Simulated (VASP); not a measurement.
Relaxed, unreconstructed slabs of NbC (rock salt). All values below come from PBE GGA, VASP's PBE PAW potentials (set 64) (plane waves; VASP).

Slab and bulk use different k-meshes, so the surface energy is good to a few per cent at best.

Problem. Order the faces (100) [16 atoms], (110) [12 atoms] by surface energy, lowest first.

Solution. (100) [16 atoms] (1.43 J/m²), (110) [12 atoms] (2.97 J/m²)

Problem. And what are their work functions?

Solution. (100) [16 atoms] 3.78 eV, (110) [12 atoms] 3.83 eV.

Runs of the series that failed, ran out of time, didn't relax or are held back are left out, and each face is given by its thickest slab.

The cell is a thin slab with vacuum, built from NbC (rock salt).
